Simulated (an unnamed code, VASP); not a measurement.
# SnPt in two plane-wave programs

One calculation is typed for both programs; each brings its own data sets. How far apart do they land? The cell is generated by rule, not measured, and may not be a known phase. The cell is taken from a series of runs on this material, whose earlier steps may have relaxed, scaled, displaced or heated it; both programs get it as it stands.

Program: the unnamed code. Level of theory: plane waves, with VASP 6.6.1 beside it; LDA. Results are calculated unless marked as measured.

The structure was built from a prototype and need not be the compound's stable phase.

## (1) The structure

Symmetry: P6_3/mmc, No. 194, hexagonal system. The conventional cell has a = 4.553 Å, b = 4.553 Å, c = 5.252 Å, α = 90.00°, β = 90.00°, γ = 120.00°. Pt has 5 Sn at 2.63 Å nearest. Nearest to Sn lie 5 Pt at 2.63 Å. Farther neighbours are not listed.

Structure file:

```cif
data_structure
_symmetry_space_group_name_H-M 'P 1'
_symmetry_Int_Tables_number 1
_cell_length_a 4.5532
_cell_length_b 4.5532
_cell_length_c 5.2524
_cell_angle_alpha 90.000
_cell_angle_beta 90.000
_cell_angle_gamma 120.000
_cell_volume 94.30
loop_
_atom_site_label
_atom_site_type_symbol
_atom_site_fract_x
_atom_site_fract_y
_atom_site_fract_z
_atom_site_occupancy
Pt1 Pt 0.33333 0.66667 0.93748 1
Pt2 Pt 0.66667 0.33333 0.43748 1
Sn3 Sn 0.33333 0.66667 0.43748 1
Sn4 Sn 0.66667 0.33333 0.93748 1
```

## (2) VASP: relaxation of cell and atoms, LDA, pair 1

The relaxed volume is the usual yardstick between codes: in a stiff, nearly cubic crystal its relative difference is about their pressure difference at one cell divided by the bulk modulus.

Lines of VASP's logs that name or quote its potential files are left out.

INCAR reads:

```
SYSTEM = SnPt
PREC = Accurate
ENCUT = 500
EDIFF = 1E-07
NELM = 120
ISMEAR = 0
SIGMA = 0.1
LREAL = .FALSE.
ALGO = Normal
GGA = PW92
NBANDS = 30
LASPH = .TRUE.
LORBIT = 11
LWAVE = .FALSE.
LCHARG = .FALSE.
ISIF = 3
IBRION = 2
NSW = 80
EDIFFG = -0.005
GGA_COMPAT = .FALSE.
NELMIN = 4
KPAR = 2
```

POSCAR reads:

```
SnPt
1.0
    4.5532170000      0.0000030000      0.0000000000
   -2.2766110000      3.9432000000      0.0000000000
    0.0000000000      0.0000000000      5.2523680000
Pt Sn
2 2
Direct
    0.3333331136      0.6666668132      0.9374828649
    0.6666664470      0.3333334798      0.4374828649
    0.3333331136      0.6666668132      0.4374828649
    0.6666664470      0.3333334798      0.9374828649
```

KPOINTS reads:

```
Automatic mesh
0
Gamma
9 9 8
0 0 0
```

The projector-augmented-wave data sets are Pt and Sn_d (LDA family, release 64).

Run with:

```bash
mpirun -np 2 vasp_std
```

Numbers of over 12 decimals in the logs are rounded to 6 here.

What it wrote:

```text
[banner, memory and clock lines left out]
running    2 mpi-ranks, on    1 nodes
 distrk:  each k-point on    1 cores,    2 groups
 distr:  one band on    1 cores,    1 groups

 POSCAR found type information on POSCAR PtSn
 POSCAR found :  2 types and       4 ions
|                                                                             |
|               ----> ADVICE to this user running VASP <----                  |
|                                                                             |
|     You enforced a specific xc type in the INCAR file but a different       |
|     [... a line on the potential file left out ...]
|     I HOPE YOU KNOW WHAT YOU ARE DOING!                                     |
|                                                                             |

 LDA part: xc-table for (Slater(with rela. corr.)+PW92), standard interpolation
 POSCAR, INCAR and KPOINTS ok, starting setup
 FFT: planning ... GRIDC
 FFT: planning ... GRID_SOFT
 FFT: planning ... GRID
 WAVECAR not read
 entering main loop
       N       E                     dE             d eps       ncg     rms          rms(c)
DAV:   1     0.488102184202E+03    0.48810E+03   -0.22929E+04  3788   0.222E+03
DAV:   2     0.381315461950E+02   -0.44997E+03   -0.42992E+03  3778   0.596E+02
DAV:   3    -0.226634924329E+02   -0.60795E+02   -0.57930E+02  4112   0.176E+02
DAV:   4    -0.252350771523E+02   -0.25716E+01   -0.25549E+01  4138   0.401E+01
DAV:   5    -0.253157916286E+02   -0.80714E-01   -0.80699E-01  4696   0.729E+00    0.968E+00
DAV:   6    -0.248919034527E+02    0.42389E+00   -0.11905E+00  4086   0.733E+00    0.427E+00
DAV:   7    -0.247955032129E+02    0.96400E-01   -0.12237E-01  4658   0.362E+00    0.233E+00
DAV:   8    -0.247698371400E+02    0.25666E-01   -0.48474E-02  4856   0.159E+00    0.208E-01
DAV:   9    -0.247694150114E+02    0.42213E-03   -0.37873E-03  4552   0.736E-01    0.120E-01
DAV:  10    -0.247693843133E+02    0.30698E-04   -0.36181E-04  4812   0.187E-01    0.332E-02
DAV:  11    -0.247693859502E+02   -0.16369E-05   -0.22386E-05  4474   0.332E-02    0.101E-02
DAV:  12    -0.247693860561E+02   -0.10590E-06   -0.37617E-06  4716   0.211E-02    0.302E-03
DAV:  13    -0.247693860966E+02   -0.40521E-07   -0.25610E-07  3370   0.417E-03
   1 F= -.24769386E+02 E0= -.24762116E+02  d E =-.247694E+02
[...]
2 F= -.24769322E+02 E0= -.24762131E+02  d E =0.638295E-04
[...]
3 F= -.24769562E+02 E0= -.24762327E+02  d E =-.176186E-03
[...]
4 F= -.24769562E+02 E0= -.24762326E+02  d E =-.176162E-03
 curvature:  -0.23 expect dE=-0.665E-05 dE for cont linesearch -0.742E-07
 ZBRENT: accuracy reached
 trial: gam= 0.01819 g(F)=  0.657E-40 g(S)=  0.292E-04 ort = 0.156E-04 (trialstep = 0.891E+00)
 search vector abs. value=  0.300E-04
 bond charge predicted
       N       E                     dE             d eps       ncg     rms          rms(c)
DAV:   1    -0.247697283039E+02   -0.16601E-03   -0.47510E-03  4190   0.471E-01    0.554E-02
DAV:   2    -0.247696215636E+02    0.10674E-03   -0.15497E-04  4326   0.134E-01    0.307E-02
DAV:   3    -0.247695759826E+02    0.45581E-04   -0.83395E-05  4164   0.754E-02    0.586E-03
DAV:   4    -0.247695767730E+02   -0.79039E-06   -0.12539E-05  3876   0.265E-02    0.316E-03
DAV:   5    -0.247695766954E+02    0.77657E-07   -0.35245E-07  3638   0.477E-03
   5 F= -.24769577E+02 E0= -.24762359E+02  d E =-.144364E-04
 trial-energy change:   -0.000014  1 .order   -0.000015   -0.000026   -0.000004
 step:   1.1516(harm=  1.0696)  dis= 0.00000  next Energy=   -24.769577 (dE=-0.151E-04)
 reached required accuracy - stopping structural energy minimisation
```

Hardware: 2 MPI ranks of Intel Xeon Platinum 8488C (Sapphire Rapids), shared host.

OUTCAR, selected parts (step 2):

```text
ion  position               nearest neighbor table
   1  0.333  0.667  0.937-   3 2.63   3 2.63   4 2.63   4 2.63   4 2.63
   2  0.667  0.333  0.437-   4 2.63   4 2.63   3 2.63   3 2.63   3 2.63
   3  0.333  0.667  0.437-   1 2.63   1 2.63   2 2.63   2 2.63   2 2.63   4 3.72   4 3.72   4 3.72
                             4 3.72   4 3.72   4 3.72
   4  0.667  0.333  0.937-   2 2.63   2 2.63   1 2.63   1 2.63   1 2.63   3 3.72   3 3.72   3 3.72
                             3 3.72   3 3.72   3 3.72

  LATTYP: Found a hexagonal cell.
 ALAT       =     4.5532170000
 C/A-ratio  =     1.1535509948

 Subroutine GETGRP returns: Found 24 space group operations
 (whereof  6 operations were pure point group operations)

The static configuration has the point symmetry C_3v.
 The point group associated with its full space group is D_6h.

 Found     60 irreducible k-points:

   k-points           NKPTS =     60   k-points in BZ     NKDIM =     60   number of bands    NBANDS=     30

   dimension x,y,z NGX =    36 NGY =   36 NGZ =   40
   dimension x,y,z NGXF=    72 NGYF=   72 NGZF=   80

   ENCUT  =  500.0 eV  36.75 Ry    6.06 a.u.   8.30  8.30  9.58*2*pi/ulx,y,z

   NELECT =      48.0000    total number of electrons

 k-points in reciprocal lattice and weights: Automatic mesh
   0.00000000  0.00000000  0.00000000       0.002
   0.11111111 -0.00000000  0.00000000       0.009
   0.22222222 -0.00000000  0.00000000       0.009
   0.33333333 -0.00000000  0.00000000       0.009
   0.44444444 -0.00000000  0.00000000       0.009
   0.11111111  0.11111111  0.00000000       0.009
   0.22222222  0.11111111  0.00000000       0.019
   0.33333333  0.11111111  0.00000000       0.019
   0.44444444  0.11111111  0.00000000       0.009
[...]
0.33333333  0.22222222  0.50000000       0.019
   0.33333333  0.33333333  0.50000000       0.003

 average (electrostatic) potential at core
       1 -66.7188       2 -66.7188       3 -99.4115       4 -99.4115

 E-fermi :   7.1492

 k-point     1 :       0.0000    0.0000    0.0000
  band No.  band energies     occupation
    ...
     19       4.0470      2.00000
     20       4.2168      2.00000
     21       4.7166      2.00000
     22       4.7166      2.00000
     23       6.5688      2.00000
     24       8.8237      0.00000
     25       8.8237      0.00000
     26       9.3215      0.00000
     27      10.3642      0.00000
     28      12.3549      0.00000
    ...

 k-point     2 :       0.1111   -0.0000    0.0000
  band No.  band energies     occupation
    ...
     19       3.8964      2.00000
     20       4.2597      2.00000
     21       4.7458      2.00000
     22       5.0224      2.00000
     23       6.4604      2.00000
     24       7.8332      0.00000
     25       8.4313      0.00000
     26      10.1937      0.00000
     27      10.2182      0.00000
     28      11.5824      0.00000
    ...

 k-point     3 :       0.2222   -0.0000    0.0000
  band No.  band energies     occupation
    ...
     20       4.3293      2.00000
     21       4.8125      2.00000
     22       5.6107      2.00000
     23       5.9221      2.00000
     24       7.1539      0.94691
     25       7.6141      0.00000
     26       9.8086      0.00000
     27      10.0629      0.00000
     28      10.5191      0.00000
     29      11.3162      0.00000
    ...

  Total        0.0039446      0.0039446     -0.0060729      0.0000000      0.0000000      0.0000000
  in kB        0.0668624      0.0668624     -0.1029379      0.0000000      0.0000000      0.0000000
  external PRESSURE =       0.0102623 kB  Pullay stress =       0.0000000 kB

  energy-cutoff  :      500.00
  volume of cell :       94.52
      direct lattice vectors                 reciprocal lattice vectors
     4.558232851  0.000003003 -0.000000000     0.219383180  0.126661128 -0.000000000
    -2.279118928  3.947543852  0.000000000    -0.000000167  0.253321979 -0.000000000
     0.000000000  0.000000000  5.252993196     0.000000000 -0.000000000  0.190367656

 POSITION                                       TOTAL-FORCE (eV/Angst)
 -----------------------------------------------------------------------------------
     -0.00000      2.63170      4.92459         0.000000     -0.000000      0.000000
      2.27911      1.31585      2.29809        -0.000000      0.000000      0.000000
     -0.00000      2.63170      2.29809        -0.000000      0.000000     -0.000000
      2.27911      1.31585      4.92459         0.000000     -0.000000     -0.000000
 -----------------------------------------------------------------------------------
    total drift:                                0.001792     -0.000743      0.000003

  FREE ENERGIE OF THE ION-ELECTRON SYSTEM (eV)
  ---------------------------------------------------
  free  energy   TOTEN  =       -24.7695766954 eV

  energy  without entropy=      -24.7551412385  energy(sigma->0) =      -24.76235897

 reached required accuracy - stopping structural energy minimisation

 total charge
# of ion       s       p       d       tot
------------------------------------------
    1        0.759   0.422   8.268   9.449
    2        0.759   0.422   8.268   9.449
    3        1.158   1.164  10.069  12.391
    4        1.158   1.164  10.069  12.391
--------------------------------------------------
tot          3.833   3.172  36.674  43.679

[... 3 further parts left out ...]
```

## (3) the unnamed code: relaxation of cell and atoms, LDA, pair 1

The unnamed code runs on its default PAW (the set named soft_2) files.

The same cell, functional (in two slightly different forms), mesh and smearing now go to the unnamed code, which takes its cutoff from its data sets.

input.yaml reads:

```yaml
crystal:
  lattice:
    - [4.553216915, 3.0311e-06, 0.0]
    - [-2.2766110825, 3.9432000018, 0.0]
    - [0.0, 0.0, 5.2523675796]
  atoms:
    - { symbol: Pt, position: [0.3333333333, 0.6666666667, -0.0625171271] }
    - { symbol: Pt, position: [0.6666666667, 0.3333333333, 0.4374828729] }
    - { symbol: Sn, position: [0.3333333333, 0.6666666667, 0.4375171271] }
    - { symbol: Sn, position: [0.6666666667, 0.3333333333, 0.9375171271] }
kpoints:
  mp_grid: { grid: [9, 9, 8] }
hamiltonian:
  xc: lda
scf:
  occupations: { method: gaussian, width: 0.1 }
output:
  forces: true
  stress: true
  eigenvalues: true
relax:
  adjacent_minimum: "off"
  f_tol: 0.005
  max_steps: 80
  cell: { stress_tol: 0.05 }
```

Run with:

```bash
dft run input.yaml --threads 4 --pin off --max-ram 7168MiB --backend cpu --events-out ev --progress --plain --runs-dir out
```

What it wrote:

```text
Engine: dft, aarch64-unknown-linux-gnu
Pseudopotentials: kind: paw
Pseudopotential: Pt, paw, valence charge 18, recommended cutoff 420 eV (normal), Pt.paw
Pseudopotential: Sn, paw, valence charge 14, recommended cutoff 420 eV (normal), Sn.paw
Functional definition: SPW92
  exchange = slater_x
  correlation = pw_c
Crystal: 4 atoms, lattice volume = 94.302 Å³
Basis set: ecut = 420 eV, 1847 PW (Γ)
Bands: 39, of which v1, the nominal top of the filled ones, is band 32 counted from 1 (31 counted from 0)
Symmetry: 12 space group operations
Space group: P63mc (ITA 186), of the structure as read, at distance tolerance 4.6e-5 Å
k-points: 60 of 648 (time reversal used)
Non-local potential: Pt, projectors of the file, l = 0: 3, l = 1: 2, l = 2: 2, l = 3: 1
Non-local potential: Sn, projectors of the file, l = 0: 2, l = 1: 2, l = 2: 2, l = 3: 2
PAW form: soft (Blöchl's): semilocal exchange-correlation on the pseudo side does not see the compensation charge
PAW frozen core: Pt, regenerated for the run's functional, and the local potential with it (the file was generated under x = pbe(κ = 0.804, μ = 0.219515), c = pbe(β = 0.066725))
PAW frozen core: Sn, regenerated for the run's functional, and the local potential with it (the file was generated under x = pbe(κ = 0.804, μ = 0.219515), c = pbe(β = 0.066725))
PAW one-centre angular grid: Pt, 590 points (default); XC on 64 Gauss nodes
PAW one-centre angular grid: Sn, 590 points (default); XC on 64 Gauss nodes
Initial density: superposition of atomic densities (neutral atoms: chi_scale 0, normalization atom), corrected by the library's trained network
Initial wavefunctions: pseudopotential atomic-orbital guess
Functional: x = slater, c = lda
SCF iter   1: F=—  HF=-36249.851034 eV  |F-HF|=—  |Δ(HF+E_count)|=         —  Δρ=7.89e-3  dr2=4.19e-2  ethr=1.77e-3  ⟨swp⟩=6.6  Hψ=9414  notcnv=0  defer=8
preconditioner: auto → LDOS  [metal: Δε(μ)=0.029 eV  Ē_g=15.189 eV  σ=0.100 eV  W_gap=0.16  n_scr=22 (ndim 8)  ℏωp=26.5 eV  f_vac=0.091  D(μ)=2.92/eV (n_scr^D=20)  β→1.0]
SCF iter   2: F=—  HF=-36249.842825 eV  |F-HF|=—  |Δ(HF+E_count)|=   8.21e-3  Δρ=3.54e-3  dr2=9.20e-3  ethr=6.54e-5  ⟨swp⟩=2.0  Hψ=4553  notcnv=0  defer=125
SCF iter   3: F=—  HF=-36249.837024 eV  |F-HF|=—  |Δ(HF+E_count)|=   5.80e-3  Δρ=7.96e-4  dr2=4.62e-4  ethr=1.44e-5  ⟨swp⟩=2.0  Hψ=3651  notcnv=0  defer=125
SCF iter   4: F=—  HF=-36249.836878 eV  |F-HF|=—  |Δ(HF+E_count)|=   1.46e-4  Δρ=1.48e-4  dr2=2.44e-5  ethr=7.22e-7  ⟨swp⟩=2.4  Hψ=3417  notcnv=0  defer=125
SCF iter   5: F=—  HF=-36249.836879 eV  |F-HF|=—  |Δ(HF+E_count)|=   5.59e-7  Δρ=2.28e-5  dr2=6.24e-7  ethr=3.82e-8  ⟨swp⟩=2.0  Hψ=3029  notcnv=0  defer=125
SCF iter   6: F=-36249.836879 eV  HF=-36249.836879 eV  |F-HF|=3.00e-8  |Δ(HF+E_count)|=   9.61e-8  Δρ=6.70e-6  dr2=5.37e-8  ethr=1.56e-10  ⟨swp⟩=10.0  Hψ=11198  notcnv=0
SCF 1 converged in 6 iterations: F = -36249.836879 eV  dr2 = 5.37e-8
  greatest PAW one-centre occupation: 1.000 electrons in one spin orbital (limit 2), on the Pt atom at site 1 (counted from 0), in its partial waves of l = 0
relax step   1: F+E_penalty+E_count = -36249.83687876 eV  Δ(F+E_penalty+E_count) = +0.000e0 eV  max|allowed force component| = 1.401e-3 eV/Å  Δτ_max = 0.0000 Å  P = -0.046 GPa  Ω = 94.302 Å³  (6 SCF iters, dr2 threshold 1.00e-7 eV, accepted)
[...]
relax step   2: F+E_penalty+E_count = -36249.83698512 eV  Δ(F+E_penalty+E_count) = -1.064e-4 eV  max|allowed force component| = 7.763e-5 eV/Å  Δτ_max = 0.0001 Å  P = +0.043 GPa  Ω = 94.242 Å³  energy of the carried Pulay correction = +3.268e-5 eV  (3 SCF iters, dr2 threshold 1.05e-7 eV, accepted)
[...]
relax step   3: F+E_penalty+E_count = -36249.83696538 eV  Δ(F+E_penalty+E_count) = +1.974e-5 eV  max|allowed force component| = 2.964e-4 eV/Å  Δτ_max = 0.0000 Å  P = -0.023 GPa  Ω = 94.304 Å³  energy of the carried Pulay correction = +6.836e-6 eV  (4 SCF iters, dr2 threshold 7.97e-9 eV, accepted)
[...]
relax step   4: F+E_penalty+E_count = -36249.83696569 eV  Δ(F+E_penalty+E_count) = -3.076e-7 eV  max|allowed force component| = 2.942e-4 eV/Å  Δτ_max = 0.0000 Å  P = -0.023 GPa  Ω = 94.304 Å³  stress off target by 2.85e-2 GPa  SCF on the basis re-selected at this cell (its energy is not comparable with the rows above)  (4 SCF iters)
basis re-selected at this cell: Δ(F+E_penalty+E_count) = -3.076e-7 eV, ΔP = +0.000 GPa vs the last step (what re-selecting the basis moved, of the pressure what is left beyond the Pulay correction that the steps carried, after the strain that the cell walked since its last selection, with what the two solves' SCF thresholds leave and, on support functions, any second-order correction that the steps lacked; it is no m [...]
SCF converged after 4 iterations
Free energy (F): -36249.836966 eV
Harris-Foulkes:  -36249.836966 eV  (|F-HF|=1.46e-11)
Internal energy: -36249.822644 eV  (E = F + TS)
E sigma→0 (E₀):  -36249.829805 eV
Entropy (-TS):   -0.014322 eV (-3.580 meV/atom)
Fermi energy:    12.514407 eV
--- Per-component energies (eV) ---
  E_band       = -754.362703
  E_kinetic    = 1661.819237
  E_local      = -6692.101124  (includes V_loc(G=0)·N_el)
  E_nonlocal   = 361.555165
  E_hartree    = 3015.757921
  E_xc         = -1279.087165
  E_vxc        = -803.477220  (∫ρ·V_xc dr)
  E_paw        = -26353.099324  (= ΣΔE_a)
  E_vpaw       = -1313.675023  (= ΣTr[D̂ρ^β])
  E_aug_tail   = 0.000345  (compensation charges beyond the density's cutoff)
  E_ewald      = -6966.445235
  E_core_change = 1.777535  (= ΣΔE_core)
  E_smearing   = -0.014322  (= −TS)
  E_closure    = 0.000000  (closes the sum)
  Σ components = -36249.836966   (vs F -36249.836966, Δ=0.00e0)
--- Forces (eV/Å), atoms counted from 1 ---
  atom   1  Pt     0.00000000     0.00000000    -0.00029732
  atom   2  Pt    -0.00000000    -0.00000000    -0.00029732
  atom   3  Sn    -0.00000000     0.00000000     0.00029098
  atom   4  Sn     0.00000000    -0.00000000     0.00029098
  max |Σ_I F_I| component: 1.27e-5 eV/Å
--- Stress (GPa, compression-positive) ---
       -0.028508      -0.000000      -0.000000
       -0.000000      -0.028508       0.000000
       -0.000000       0.000000      -0.011213
  P = ⅓ Tr σ = -0.0227 GPa (-0.227 kbar)
--- Band table (eV; the first three rows and the last of 60) ---
  k-point 0: bands = [... 28 lower, 10.0876, 10.0876, 11.9234, 14.1887, 14.1887, 14.6721, 15.7418, 17.7331, ... 3 higher]
  k-point 1: bands = [... 28 lower, 10.1009, 10.1009, 12.8146, 14.3163, 14.3163, 14.6564, 15.3927, 17.7433, ... 3 higher]
  k-point 2: bands = [... 28 lower, 10.1110, 10.1110, 14.3296, 14.6858, 14.6858, 14.7934, 14.8919, 17.4309, ... 3 higher]
  k-point 59: bands = [... 28 lower, 10.5353, 10.5353, 10.5496, 10.5496, 12.1689, 12.1689, 18.7212, 18.7212, ... 3 higher]
--- Relaxed structure (3 steps of the walk, 3 accepted, 1 SCFs on fresh bases) ---
  F+E_penalty+E_count = -36249.83696569 eV   max|allowed force component| = 2.942e-4 eV/Å   (the final SCF, on the basis selected at the relaxed cell)
  cell:  # Å, volume = 94.3044 Å³
    - [4.556030, 3.0329670360352906e-6, 0]
    - [-2.278018, 3.945636, 0]
    - [0, 0, 5.246002]
  atoms:
    - { symbol: Pt, position: [0.333333, 0.666667, -0.062497] }
    - { symbol: Pt, position: [0.666667, 0.333333, 0.437503] }
    - { symbol: Sn, position: [0.333333, 0.666667, 0.437497] }
    - { symbol: Sn, position: [0.666667, 0.333333, 0.937497] }
```

Run time: 44 s. Hardware: 4 threads of Arm Neoverse N1, shared host.

## (4) Comparison

Known differences besides the potentials themselves: the data sets hold 64 valence electrons in the unnamed code (on its default PAW (the set named soft_2) files) and 48 in VASP; the cutoff is 420 eV in the unnamed code and 500 eV in VASP; VASP's log shows a relativistic correction to its local exchange, the unnamed code's none; the unnamed code adds a Pulay correction to the stress that steers its cell, VASP none. Total energies have different zeros and are not compared.

The two programs side by side:

```
                                         quantity  unnamed  VASP  difference
                                      volume (Å³)   94.30  94.52     -0.23 %
edge a after relaxation, in the typed setting (Å)   4.556  4.558     -0.05 %
edge c after relaxation, in the typed setting (Å)   5.246  5.253     -0.13 %
```

[end of part 1 of 2]

[Lines on the potential files, build, host, timing and source positions are cut from VASP's logs without a mark.]

[Logs are printed without paths, hosts, clocks, repeated set-up lines and the standing remarks that a program may print on its own settings, such as how far it seeks lower states.]

[Hosts, paths, dates, database ids (printed as entryN), source tags and the programs' standing remarks are cut or masked in the printed files.]

[VASP runs that did not converge can be left out without a line of their own.]
